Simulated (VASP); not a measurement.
Calculation: rev-vdW-DF2, VASP's PBE PAW potentials (set 64) (plane waves; VASP).

A VASP calculation is set up with these files.

KPOINTS:
```
Automatic mesh
0
Gamma
5 5 7
0 0 0
```

INCAR:
```
EDIFF  =  1E-7
SYSTEM  =  ZnF2
ZAB_VDW  =  -1.8867
GGA  =  MK
EDIFFG  =  -0.01   # ionic stop
LREAL  =  .FALSE.
SIGMA  =  0.05   # width (eV)
NSW  =  30   # most ionic steps
LASPH  =  .TRUE.   # aspherical one-centre terms
PARAM2  =  0.7114
PREC  =  Accurate
NELM  =  100
ISMEAR  =  0
PARAM1  =  0.1234568
LMAXMIX  =  4   # l cut-off of mixed one-centre charges
ALGO  =  Normal   # blocked Davidson
LUSE_VDW  =  .TRUE.
LWAVE  =  .FALSE.
ISIF  =  4   # ions and shape, fixed volume
AGGAC  =  0.0
LCHARG  =  .FALSE.
ENCUT  =  520   # plane-wave cut-off (eV)
IBRION  =  2   # conjugate gradients
```

### POSCAR
```
ZnF2
1
    4.8380537741     0.0000000000     0.0000000000
    0.0000000000     4.8380537741     0.0000000000
    0.0000000000     0.0000000000     3.2299550561
Zn F
2 4
Direct
  0.0000000000   0.0000000000   0.0000000000
  0.5000000000   0.5000000000   0.5000000000
  0.3030216858   0.3030216858   0.0000000000
  0.8030216858   0.1969783142   0.5000000000
  0.1969783142   0.8030216858   0.5000000000
  0.6969783142   0.6969783142   0.0000000000
```

POTCAR, in this order: Zn F (PBE.64 set). Program: vasp_std.

The resulting files:

OSZICAR:
```
       N       E                     dE             d eps       ncg     rms          rms(c)
DAV:   1     0.605558405059E+03    0.60556E+03   -0.27656E+04  1496   0.224E+03
DAV:   2     0.537999164435E+02   -0.55176E+03   -0.53067E+03  1657   0.530E+02
DAV:   3    -0.128066222477E+02   -0.66607E+02   -0.66240E+02  1726   0.194E+02
DAV:   4    -0.142482492520E+02   -0.14416E+01   -0.14405E+01  1733   0.313E+01
DAV:   5    -0.142619364988E+02   -0.13687E-01   -0.13687E-01  1712   0.297E+00    0.131E+01
DAV:   6    -0.112903944241E+02    0.29715E+01   -0.92248E+00  2438   0.505E+01    0.763E+00
DAV:   7    -0.114099405559E+02   -0.11955E+00   -0.23759E+00  1509   0.109E+01    0.494E+00
DAV:   8    -0.114339915913E+02   -0.24051E-01   -0.86040E-01  2288   0.173E+01    0.209E+00
DAV:   9    -0.113545065858E+02    0.79485E-01   -0.38408E-01  2648   0.179E+01    0.247E-01
DAV:  10    -0.113598406710E+02   -0.53341E-02   -0.50260E-02  1544   0.178E+00    0.248E-01
DAV:  11    -0.113589979940E+02    0.84268E-03   -0.41901E-03  2317   0.107E+00    0.339E-02
DAV:  12    -0.113590926358E+02   -0.94642E-04   -0.66464E-04  1558   0.198E-01    0.125E-02
DAV:  13    -0.113590927795E+02   -0.14369E-06   -0.14904E-05  2444   0.168E-01    0.886E-03
DAV:  14    -0.113590926500E+02    0.12951E-06   -0.46917E-06  2153   0.436E-02    0.290E-03
DAV:  15    -0.113590927196E+02   -0.69698E-07   -0.10865E-06  2053   0.109E-02    0.338E-04
DAV:  16    -0.113590927629E+02   -0.43279E-07   -0.70747E-08   947   0.551E-03
   1 F= -.11359093E+02 E0= -.11359093E+02  d E =-.113591E+02
       N       E                     dE             d eps       ncg     rms          rms(c)
DAV:   1    -0.113614962017E+02   -0.24035E-02   -0.72116E-01  1488   0.647E+00    0.416E-01
DAV:   2    -0.113624463476E+02   -0.95015E-03   -0.29011E-02  1761   0.142E+00    0.236E-01
DAV:   3    -0.113615127918E+02    0.93356E-03   -0.63969E-04  2065   0.366E-01    0.809E-02
DAV:   4    -0.113614274121E+02    0.85380E-04   -0.36346E-04  2070   0.196E-01    0.150E-02
DAV:   5    -0.113614317027E+02   -0.42906E-05   -0.64427E-05  1565   0.693E-02    0.887E-03
DAV:   6    -0.113614316983E+02    0.44147E-08   -0.21110E-06  2019   0.192E-02    0.370E-03
DAV:   7    -0.113614317613E+02   -0.63091E-07   -0.40574E-07  1457   0.185E-02
   2 F= -.11361432E+02 E0= -.11361432E+02  d E =-.233900E-02
       N       E                     dE             d eps       ncg     rms          rms(c)
DAV:   1    -0.113651574737E+02   -0.37258E-02   -0.50393E+00  1488   0.171E+01    0.111E+00
DAV:   2    -0.113717115881E+02   -0.65541E-02   -0.20262E-01  1775   0.381E+00    0.626E-01
DAV:   3    -0.113652325834E+02    0.64790E-02   -0.47233E-03  2051   0.108E+00    0.221E-01
DAV:   4    -0.113645952894E+02    0.63729E-03   -0.26181E-03  2073   0.582E-01    0.405E-02
DAV:   5    -0.113646292700E+02   -0.33981E-04   -0.49633E-04  1600   0.191E-01    0.261E-02
DAV:   6    -0.113646290200E+02    0.25006E-06   -0.19166E-05  1975   0.774E-02    0.142E-02
DAV:   7    -0.113646292270E+02   -0.20701E-06   -0.78192E-06  1901   0.795E-02    0.303E-03
DAV:   8    -0.113646292575E+02   -0.30528E-07   -0.29155E-06  1602   0.242E-02    0.165E-03
DAV:   9    -0.113646292547E+02    0.28213E-08   -0.11198E-07   851   0.459E-03
   3 F= -.11364629E+02 E0= -.11364629E+02  d E =-.553649E-02
       N       E                     dE             d eps       ncg     rms          rms(c)
DAV:   1    -0.113647625546E+02   -0.13330E-03   -0.24676E-01  1488   0.378E+00    0.245E-01
DAV:   2    -0.113650809957E+02   -0.31844E-03   -0.99387E-03  1768   0.829E-01    0.139E-01
DAV:   3    -0.113647580279E+02    0.32297E-03   -0.21504E-04  2100   0.203E-01    0.472E-02
DAV:   4    -0.113647297431E+02    0.28285E-04   -0.12421E-04  1986   0.108E-01    0.882E-03
DAV:   5    -0.113647311505E+02   -0.14074E-05   -0.22186E-05  1558   0.407E-02    0.434E-03
DAV:   6    -0.113647311565E+02   -0.60236E-08   -0.62052E-07  1903   0.840E-03
   4 F= -.11364731E+02 E0= -.11364731E+02  d E =-.563839E-02
```

OUTCAR:
```
------------------------ aborting loop because EDIFF is reached ----------------------------------------
  FORCE on cell =-STRESS in cart. coord.  units (eV):
  Direction    XX          YY          ZZ          XY          YZ          ZX
  --------------------------------------------------------------------------------------
  Total       -2.4205069     -2.4205069     -2.4156367     -0.0000000      0.0000000      0.0000000
  in kB      -51.2954747    -51.2954747    -51.1922653     -0.0000000      0.0000000      0.0000000
  external PRESSURE =     -51.2610716 kB  Pullay stress =       0.0000000 kB
  volume of cell :       75.60
      direct lattice vectors                 reciprocal lattice vectors
     4.863245215  0.000000000  0.000000000     0.205624014 -0.000000000  0.000000000
     0.000000000  4.863245215  0.000000000    -0.000000000  0.205624014  0.000000000
     0.000000000  0.000000000  3.196579613     0.000000000  0.000000000  0.312834380
 POSITION                                       TOTAL-FORCE (eV/Angst)
 -----------------------------------------------------------------------------------
      0.00000      0.00000      0.00000         0.000000     -0.000000      0.000000
      2.43162      2.43162      1.59829         0.000000     -0.000000      0.000000
      1.48650      1.48650      0.00000        -0.000439     -0.000439      0.000000
      3.91812      0.94512      1.59829        -0.000439      0.000439      0.000000
      0.94512      3.91812      1.59829         0.000439     -0.000439      0.000000
      3.37675      3.37675      0.00000         0.000439      0.000439      0.000000
 -----------------------------------------------------------------------------------
    total drift:                                0.000000      0.000000      0.000000
  FREE ENERGIE OF THE ION-ELECTRON SYSTEM (eV)
  ---------------------------------------------------
  free  energy   TOTEN  =       -11.3647311565 eV

  energy  without entropy=      -11.3647311565  energy(sigma->0) =      -11.36473116

 reached required accuracy - stopping structural energy minimisation
```
(Selected blocks of OUTCAR.)

CONTCAR:
```
ZnF2
   1.00000000000000
     4.8632452150105472    0.0000000000000000    0.0000000000000000
     0.0000000000000000    4.8632452150105472    0.0000000000000000
     0.0000000000000000    0.0000000000000000    3.1965796128875286
  Zn              F
     2     4
Direct
     0.0000000000000000    0.0000000000000000    0.0000000000000000
     0.5000000000000000    0.5000000000000000    0.5000000000000000
     0.3056597565231556    0.3056597565231556    0.0000000000000000
     0.8056597565231556    0.1943402434768444    0.5000000000000000
     0.1943402434768444    0.8056597565231556    0.5000000000000000
     0.6943402434768444    0.6943402434768444    0.0000000000000000
```

The compound is ZnF2 in the rutile structure. This cell is one point of a volume scan, at 1.06 of the reference volume. Symmetry was kept, so distortions that lower it aren't found.
